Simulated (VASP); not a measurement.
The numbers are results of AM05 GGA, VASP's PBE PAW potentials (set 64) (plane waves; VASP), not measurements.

A VASP calculation is set up with these files.

POSCAR:
```
Li2Se
1
   -0.0000000000     2.9940705724     2.9940705724
    2.9940705724     0.0000000000     2.9940705724
    2.9940705724     2.9940705724     0.0000000000
Li Se
2 1
Direct
  0.2500000000   0.2500000000   0.2500000000
  0.7500000000   0.7500000000   0.7500000000
  1.0000000000   0.0000000000   1.0000000000
```

INCAR:
```
PREC  =  Accurate
LEFG  =  .TRUE.
LORBIT  =  11
ISMEAR  =  -5
LASPH  =  .TRUE.
LMAXMIX  =  4   ! l cut-off of mixed one-centre charges
ISIF  =  2
SYSTEM  =  Li2Se
ALGO  =  Normal
LWAVE  =  .FALSE.
LCHARG  =  .TRUE.
NELM  =  100
EDIFF  =  1E-7
GGA  =  AM   ! AM05
NEDOS  =  601
ENCUT  =  520
LREAL  =  .FALSE.   ! projection in real space or not
```

### KPOINTS
```
Automatic mesh
0
Gamma
7 7 7
0 0 0
```

POTCAR, in this order: Li_sv Se (PBE.64 set). Program: vasp_std.

The resulting files:

### OUTCAR
```
 ion  position               nearest neighbor table
   1  0.250  0.250  0.250-   3 2.59   3 2.59   3 2.59   3 2.59
   2  0.750  0.750  0.750-   3 2.59   3 2.59   3 2.59   3 2.59
   3  0.000  0.000  0.000-   2 2.59   2 2.59   2 2.59   1 2.59   2 2.59   1 2.59   1 2.59   1 2.59
  LATTYP: Found a face centered cubic cell.
 ALAT       =     5.9881411448
 Subroutine PRICEL returns:
 Original cell was already a primitive cell.
 Subroutine GETGRP returns: Found 48 space group operations
The static configuration has the point symmetry O_h .
The dynamic configuration has the point symmetry O_h .
 Subroutine INISYM returns: Found 48 space group operations
 Subroutine IBZKPT returns following result:
 Found     20 irreducible k-points:

 Following reciprocal coordinates:
            Coordinates               Weight
  0.000000  0.000000  0.000000      1.000000
  0.142857  0.000000  0.000000      8.000000
  0.285714  0.000000  0.000000      8.000000
  0.428571  0.000000  0.000000      8.000000
  0.142857  0.142857  0.000000      6.000000
  0.285714  0.142857  0.000000     24.000000
  0.428571  0.142857  0.000000     24.000000
 -0.428571  0.142857  0.000000     24.000000
...
```

OSZICAR:
```
       N       E                     dE             d eps       ncg     rms          rms(c)
DAV:   1     0.363886053787E+02    0.36389E+02   -0.56507E+03   400   0.117E+03
DAV:   2    -0.513371757641E+01   -0.41522E+02   -0.40524E+02   482   0.188E+02
DAV:   3    -0.111094386833E+02   -0.59757E+01   -0.59608E+01   718   0.536E+01
DAV:   4    -0.112719301311E+02   -0.16249E+00   -0.16243E+00   566   0.114E+01
DAV:   5    -0.112746284231E+02   -0.26983E-02   -0.26980E-02   616   0.128E+00    0.280E+00
DAV:   6    -0.110944106128E+02    0.18022E+00   -0.32152E-01   426   0.258E+00    0.172E+00
DAV:   7    -0.110830481529E+02    0.11362E-01   -0.16386E-01   548   0.206E+00    0.703E-01
DAV:   8    -0.110930872356E+02   -0.10039E-01   -0.26508E-02   498   0.117E+00    0.180E-01
DAV:   9    -0.110935841167E+02   -0.49688E-03   -0.19656E-03   546   0.277E-01    0.920E-02
DAV:  10    -0.110941192986E+02   -0.53518E-03   -0.12581E-03   420   0.214E-01    0.362E-02
DAV:  11    -0.110941330664E+02   -0.13768E-04   -0.10168E-04   506   0.676E-02    0.301E-02
DAV:  12    -0.110941354870E+02   -0.24205E-05   -0.43990E-05   424   0.387E-02    0.276E-03
DAV:  13    -0.110941354236E+02    0.63387E-07   -0.68963E-07   614   0.712E-03
   1 F= -.11094135E+02 E0= -.11094135E+02  d E =0.000000E+00
```

**OUTCAR**
```
------------------------ aborting loop because EDIFF is reached ----------------------------------------
  FORCE on cell =-STRESS in cart. coord.  units (eV):
  Direction    XX          YY          ZZ          XY          YZ          ZX
  --------------------------------------------------------------------------------------
  Total       -0.0578990     -0.0578990     -0.0578990      0.0000000      0.0000000     -0.0000000
  in kB       -1.7280873     -1.7280873     -1.7280873      0.0000000      0.0000000     -0.0000000
  external PRESSURE =      -1.7280873 kB  Pullay stress =       0.0000000 kB
  volume of cell :       53.68
      direct lattice vectors                 reciprocal lattice vectors
     0.000000000  2.994070572  2.994070572    -0.166996732  0.166996732  0.166996732
     2.994070572  0.000000000  2.994070572     0.166996732 -0.166996732  0.166996732
     2.994070572  2.994070572  0.000000000     0.166996732  0.166996732 -0.166996732
 POSITION                                       TOTAL-FORCE (eV/Angst)
 -----------------------------------------------------------------------------------
      1.49704      1.49704      1.49704        -0.000000      0.000000     -0.000000
      4.49111      4.49111      4.49111         0.000000     -0.000000      0.000000
      0.00000      0.00000      0.00000         0.000000     -0.000000      0.000000
 -----------------------------------------------------------------------------------
    total drift:                                0.000000     -0.000000      0.000000
  FREE ENERGIE OF THE ION-ELECTRON SYSTEM (eV)
  ---------------------------------------------------
  free  energy   TOTEN  =       -11.0941354236 eV

  energy  without entropy=      -11.0941354236  energy(sigma->0) =      -11.09413542

 total charge

# of ion       s       p       d       tot
------------------------------------------
    1        2.019   0.067   0.000   2.086
    2        2.019   0.067   0.000   2.086
    3        1.420   2.503   0.004   3.927
--------------------------------------------------
tot          5.458   2.637   0.004   8.099

 Electric field gradients after diagonalization (V/A^2)
 (convention: |V_zz| > |V_xx| > |V_yy|)
----------------------------------------------------------------------
 ion       V_xx      V_yy      V_zz     asymmetry (V_yy - V_xx)/ V_zz
----------------------------------------------------------------------
   1      -0.005    -0.005     0.011       0.000
   2      -0.005    -0.005     0.011       0.000
   3       0.000     0.000    -0.000       0.000
```
(Selected blocks of OUTCAR.)

The compound is Li2Se in the antifluorite structure. It was relaxed first.
